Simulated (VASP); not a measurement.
All values below come from PBE GGA, VASP's PBE PAW potentials (set 64) (plane waves; VASP).

Input for VASP

### INCAR
```
# general
SYSTEM   =  MoSe2
PREC     =  Accurate
ENCUT    =  500
LREAL    =  F
LASPH    =  T   # aspherical one-centre terms

# electronic loop
EDIFF    =  1E-6
NELM     =  100
ALGO     =  Normal
LMAXMIX  =  4   # l cut-off of mixed one-centre charges

# smearing
ISMEAR   =  0
SIGMA    =  0.05

# functional
GGA      =  PE   # PBE

# ions
IBRION   =  2
NSW      =  40   # most ionic steps
ISIF     =  3
EDIFFG   =  -0.02

# output
LWAVE    =  F
LCHARG   =  F
```

**POSCAR**
```
MoSe2
1
    1.6600515994    -2.8752941462     0.0000000000
    1.6600515994     2.8752941462     0.0000000000
    0.0000000000     0.0000000000    14.0405942085
Mo Se
2 4
Direct
  0.3333330000   0.6666670000   0.2500000000
  0.6666670000   0.3333330000   0.7500000000
  0.3333330000   0.6666670000   0.8690253248
  0.6666670000   0.3333330000   0.3690253248
  0.6666670000   0.3333330000   0.1309746752
  0.3333330000   0.6666670000   0.6309746752
```

### KPOINTS
```
Automatic mesh
0
Gamma
8 8 2
0 0 0
```

POTCAR, in this order: Mo_sv Se (PBE.64 set). Program: vasp_std.

The resulting files:

**OUTCAR**
```
 ion  position               nearest neighbor table
   1  0.333  0.667  0.250-   4 2.54   5 2.54   4 2.54   5 2.54   4 2.54   5 2.54
   2  0.667  0.333  0.750-   3 2.54   6 2.54   3 2.54   6 2.54   3 2.54   6 2.54
   3  0.333  0.667  0.869-   2 2.54   2 2.54   2 2.54
   4  0.667  0.333  0.369-   1 2.54   1 2.54   1 2.54
   5  0.667  0.333  0.131-   1 2.54   1 2.54   1 2.54
   6  0.333  0.667  0.631-   2 2.54   2 2.54   2 2.54
  LATTYP: Found a hexagonal cell.
 ALAT       =     3.3201035737
 C/A-ratio  =     4.2289627106
 Subroutine PRICEL returns:
 Original cell was already a primitive cell.
 Subroutine GETGRP returns: Found 24 space group operations
The static configuration has the point symmetry D_3d.
 The point group associated with its full space group is D_6h.
The dynamic configuration has the point symmetry D_3d.
 Subroutine INISYM returns: Found 24 space group operations
 Subroutine IBZKPT returns following result:
 Found     20 irreducible k-points:

 Following reciprocal coordinates:
            Coordinates               Weight
  0.000000  0.000000  0.000000      1.000000
  0.125000  0.000000  0.000000      6.000000
  0.250000  0.000000  0.000000      6.000000
  0.375000  0.000000  0.000000      6.000000
  0.500000  0.000000  0.000000      3.000000
  0.125000  0.125000  0.000000      6.000000
  0.250000  0.125000  0.000000     12.000000
  0.375000  0.125000  0.000000     12.000000
  0.250000  0.250000  0.000000      6.000000
  0.375000  0.250000  0.000000      6.000000
  0.000000  0.000000  0.500000      1.000000
  0.125000  0.000000  0.500000      6.000000
  0.250000  0.000000  0.500000      6.000000
  0.375000  0.000000  0.500000      6.000000
  0.500000  0.000000  0.500000      3.000000
  0.125000  0.125000  0.500000      6.000000
  0.250000  0.125000  0.500000     12.000000
  0.375000  0.125000  0.500000     12.000000
...
```

### OSZICAR
```
...
DAV:  13    -0.399730433702E+02   -0.26455E-04   -0.49597E-05  1499   0.366E-02    0.111E-02
DAV:  14    -0.399730461826E+02   -0.28124E-05   -0.10383E-05  1471   0.167E-02    0.205E-03
DAV:  15    -0.399730464770E+02   -0.29438E-06   -0.51782E-07  1043   0.372E-03
   1 F= -.39973046E+02 E0= -.39973046E+02  d E =-.399730E+02
       N       E                     dE             d eps       ncg     rms          rms(c)
DAV:   1    -0.399849193930E+02   -0.11873E-01   -0.26635E-01  1303   0.397E+00    0.970E-01
DAV:   2    -0.399772023340E+02    0.77171E-02   -0.97686E-02  1416   0.178E+00    0.369E-01
DAV:   3    -0.399736191811E+02    0.35832E-02   -0.26694E-02  1469   0.668E-01    0.152E-01
DAV:   4    -0.399731453820E+02    0.47380E-03   -0.28200E-03  1380   0.311E-01    0.561E-02
DAV:   5    -0.399731540575E+02   -0.86755E-05   -0.33559E-04  1789   0.907E-02    0.612E-02
DAV:   6    -0.399731373531E+02    0.16704E-04   -0.11223E-04  1504   0.459E-02    0.100E-02
DAV:   7    -0.399731364586E+02    0.89453E-06   -0.12134E-05  1490   0.218E-02    0.496E-03
DAV:   8    -0.399731364882E+02   -0.29590E-07   -0.78370E-07   900   0.546E-03
   2 F= -.39973136E+02 E0= -.39973136E+02  d E =-.900112E-04
       N       E                     dE             d eps       ncg     rms          rms(c)
DAV:   1    -0.399756187856E+02   -0.24823E-02   -0.52935E-02  1289   0.177E+00    0.438E-01
DAV:   2    -0.399740440679E+02    0.15747E-02   -0.18646E-02  1402   0.784E-01    0.161E-01
DAV:   3    -0.399733790517E+02    0.66502E-03   -0.51702E-03  1480   0.293E-01    0.680E-02
DAV:   4    -0.399732859738E+02    0.93078E-04   -0.56519E-04  1398   0.139E-01    0.264E-02
DAV:   5    -0.399732922396E+02   -0.62659E-05   -0.61624E-05  1776   0.403E-02    0.278E-02
DAV:   6    -0.399732942771E+02   -0.20375E-05   -0.21508E-05  1372   0.202E-02    0.452E-03
DAV:   7    -0.399732942869E+02   -0.97598E-08   -0.26150E-06  1031   0.104E-02
   3 F= -.39973294E+02 E0= -.39973294E+02  d E =-.247810E-03
       N       E                     dE             d eps       ncg     rms          rms(c)
DAV:   1    -0.399749903515E+02   -0.16961E-02   -0.51186E-02  1310   0.147E+00    0.264E-01
DAV:   2    -0.399740830094E+02    0.90734E-03   -0.11110E-02  1471   0.607E-01    0.133E-01
DAV:   3    -0.399737052768E+02    0.37773E-03   -0.22248E-03  1474   0.192E-01    0.440E-02
DAV:   4    -0.399736670688E+02    0.38208E-04   -0.28017E-04  1387   0.966E-02    0.351E-02
DAV:   5    -0.399736682421E+02   -0.11732E-05   -0.18680E-05  1656   0.203E-02    0.203E-02
DAV:   6    -0.399736645683E+02    0.36738E-05   -0.17083E-05  1350   0.151E-02    0.384E-03
DAV:   7    -0.399736646120E+02   -0.43680E-07   -0.16134E-06   860   0.791E-03
   4 F= -.39973665E+02 E0= -.39973665E+02  d E =-.370325E-03
       N       E                     dE             d eps       ncg     rms          rms(c)
DAV:   1    -0.399846637058E+02   -0.10999E-01   -0.40708E-01  1296   0.416E+00    0.740E-01
DAV:   2    -0.399774280253E+02    0.72357E-02   -0.88186E-02  1436   0.172E+00    0.373E-01
DAV:   3    -0.399744472666E+02    0.29808E-02   -0.16701E-02  1459   0.540E-01    0.123E-01
DAV:   4    -0.399741557599E+02    0.29151E-03   -0.21787E-03  1366   0.269E-01    0.977E-02
DAV:   5    -0.399741782805E+02   -0.22521E-04   -0.14985E-04  1820   0.572E-02    0.581E-02
DAV:   6    -0.399741569398E+02    0.21341E-04   -0.14120E-04  1489   0.437E-02    0.108E-02
DAV:   7    -0.399741568202E+02    0.11953E-06   -0.14190E-05  1579   0.217E-02    0.461E-03
DAV:   8    -0.399741569325E+02   -0.11231E-06   -0.88588E-07   900   0.528E-03
   5 F= -.39974157E+02 E0= -.39974157E+02  d E =-.862646E-03
       N       E                     dE             d eps       ncg     rms          rms(c)
DAV:   1    -0.399748339797E+02   -0.67716E-03   -0.18582E-02  1240   0.857E-01    0.143E-01
DAV:   2    -0.399745152968E+02    0.31868E-03   -0.38522E-03  1444   0.344E-01    0.818E-02
DAV:   3    -0.399743850473E+02    0.13025E-03   -0.68625E-04  1426   0.115E-01    0.261E-02
DAV:   4    -0.399743655076E+02    0.19540E-04   -0.12073E-04  1320   0.591E-02    0.143E-02
DAV:   5    -0.399743653374E+02    0.17020E-06   -0.43902E-06  1370   0.976E-03
   6 F= -.39974365E+02 E0= -.39974365E+02  d E =-.208405E-03
       N       E                     dE             d eps       ncg     rms          rms(c)
DAV:   1    -0.399791842770E+02   -0.48188E-02   -0.16722E-01  1240   0.257E+00    0.428E-01
DAV:   2    -0.399763048811E+02    0.28794E-02   -0.34751E-02  1422   0.103E+00    0.246E-01
DAV:   3    -0.399751330509E+02    0.11718E-02   -0.61503E-03  1405   0.344E-01    0.786E-02
DAV:   4    -0.399749614226E+02    0.17163E-03   -0.10860E-03  1291   0.177E-01    0.427E-02
DAV:   5    -0.399749651010E+02   -0.36783E-05   -0.41353E-05  1625   0.293E-02    0.258E-02
DAV:   6    -0.399749624739E+02    0.26270E-05   -0.13093E-05  1496   0.158E-02    0.517E-03
DAV:   7    -0.399749623582E+02    0.11576E-06   -0.16679E-06   837   0.690E-03
   7 F= -.39974962E+02 E0= -.39974962E+02  d E =-.805426E-03
       N       E                     dE             d eps       ncg     rms          rms(c)
DAV:   1    -0.399928351601E+02   -0.17873E-01   -0.66531E-01  1240   0.513E+00    0.855E-01
DAV:   2    -0.399814602824E+02    0.11375E-01   -0.14014E-01  1430   0.207E+00    0.494E-01
DAV:   3    -0.399767116919E+02    0.47486E-02   -0.24150E-02  1397   0.692E-01    0.156E-01
DAV:   4    -0.399760338398E+02    0.67785E-03   -0.42955E-03  1263   0.349E-01    0.839E-02
DAV:   5    -0.399760534879E+02   -0.19648E-04   -0.17395E-04  1663   0.584E-02    0.519E-02
DAV:   6    -0.399760460756E+02    0.74123E-05   -0.51051E-05  1644   0.314E-02    0.109E-02
DAV:   7    -0.399760462386E+02   -0.16300E-06   -0.73516E-06  1283   0.131E-02
   8 F= -.39976046E+02 E0= -.39976046E+02  d E =-.188931E-02
       N       E                     dE             d eps       ncg     rms          rms(c)
DAV:   1    -0.400444538761E+02   -0.68408E-01   -0.26419E+00  1240   0.102E+01    0.171E+00
DAV:   2    -0.399999581712E+02    0.44496E-01   -0.58193E-01  1445   0.417E+00    0.994E-01
DAV:   3    -0.399804679090E+02    0.19490E-01   -0.98528E-02  1397   0.139E+00    0.309E-01
DAV:   4    -0.399777444593E+02    0.27234E-02   -0.16974E-02  1255   0.689E-01    0.167E-01
DAV:   5    -0.399778347548E+02   -0.90296E-04   -0.73098E-04  1664   0.118E-01    0.107E-01
DAV:   6    -0.399778065318E+02    0.28223E-04   -0.22568E-04  1636   0.663E-02    0.226E-02
DAV:   7    -0.399778099077E+02   -0.33758E-05   -0.30178E-05  1422   0.257E-02    0.606E-03
DAV:   8    -0.399778130064E+02   -0.30987E-05   -0.44488E-06  1351   0.102E-02    0.376E-03
DAV:   9    -0.399778129685E+02    0.37857E-07   -0.24250E-06  1070   0.698E-03
   9 F= -.39977813E+02 E0= -.39977813E+02  d E =-.365604E-02
       N       E                     dE             d eps       ncg     rms          rms(c)
DAV:   1    -0.402414713541E+02   -0.26366E+00   -0.10382E+01  1240   0.202E+01    0.340E+00
DAV:   2    -0.400713271623E+02    0.17014E+00   -0.23810E+00  1468   0.841E+00    0.201E+00
DAV:   3    -0.399905953340E+02    0.80732E-01   -0.39262E-01  1390   0.281E+00    0.610E-01
DAV:   4    -0.399797019907E+02    0.10893E-01   -0.65763E-02  1247   0.132E+00    0.320E-01
DAV:   5    -0.399800539600E+02   -0.35197E-03   -0.30374E-03  1611   0.241E-01    0.218E-01
DAV:   6    -0.399799486468E+02    0.10531E-03   -0.92884E-04  1649   0.138E-01    0.495E-02
DAV:   7    -0.399799735468E+02   -0.24900E-04   -0.13034E-04  1401   0.496E-02    0.137E-02
DAV:   8    -0.399799876997E+02   -0.14153E-04   -0.17621E-05  1407   0.199E-02    0.795E-03
DAV:   9    -0.399799879852E+02   -0.28548E-06   -0.11837E-05  1416   0.152E-02    0.291E-03
DAV:  10    -0.399799878959E+02    0.89248E-07   -0.45525E-07   865   0.373E-03
  10 F= -.39979988E+02 E0= -.39979988E+02  d E =-.583096E-02
```

**OUTCAR**
```
------------------------ aborting loop because EDIFF is reached ----------------------------------------
  FORCE on cell =-STRESS in cart. coord.  units (eV):
  Direction    XX          YY          ZZ          XY          YZ          ZX
  --------------------------------------------------------------------------------------
  Total        0.0335610      0.0335610      0.0332458      0.0000000      0.0000000     -0.0000000
  in kB        0.3865677      0.3865678      0.3829371      0.0000000      0.0000000     -0.0000000
  external PRESSURE =       0.3853575 kB  Pullay stress =       0.0000000 kB
  volume of cell :      139.10
      direct lattice vectors                 reciprocal lattice vectors
     1.660960395 -2.876868227  0.000000000     0.301030658 -0.173800105 -0.000000000
     1.660960395  2.876868227 -0.000000000     0.301030658  0.173800105  0.000000000
    -0.000000000 -0.000000000 14.554955228    -0.000000000  0.000000000  0.068705124
  FREE ENERGIE OF THE ION-ELECTRON SYSTEM (eV)
  ---------------------------------------------------
  free  energy   TOTEN  =       -39.9799878959 eV

  energy  without entropy=      -39.9799878959  energy(sigma->0) =      -39.97998790

 reached required accuracy - stopping structural energy minimisation
```
(Selected blocks of OUTCAR.)

CONTCAR:
```
MoSe2
   1.00000000000000
     1.6609603949597114   -2.8768682269418395    0.0000000000000000
     1.6609603949597114    2.8768682269418395   -0.0000000000000000
    -0.0000000000000000   -0.0000000000000000   14.5549552284009813
  Mo              Se
     2     4
Direct
     0.3333330000000032    0.6666669999999968    0.2500000000000000
     0.6666669999999968    0.3333330000000032    0.7500000000000000
     0.3333330000000032    0.6666669999999968    0.8647926986802846
     0.6666669999999968    0.3333330000000032    0.3647926986802847
     0.6666669999999968    0.3333330000000032    0.1352073013197153
     0.3333330000000032    0.6666669999999968    0.6352073013197154
```

Energy and stress use the plane-wave basis of the starting cell. Without a dispersion term in the relaxation, distances and binding between the weakly bound layers, chains or molecules are unreliable, and so is what depends on them.

The compound is MoSe2 in the 2H layered structure. This run relaxes it. Symmetry was kept, so distortions that lower it aren't found.
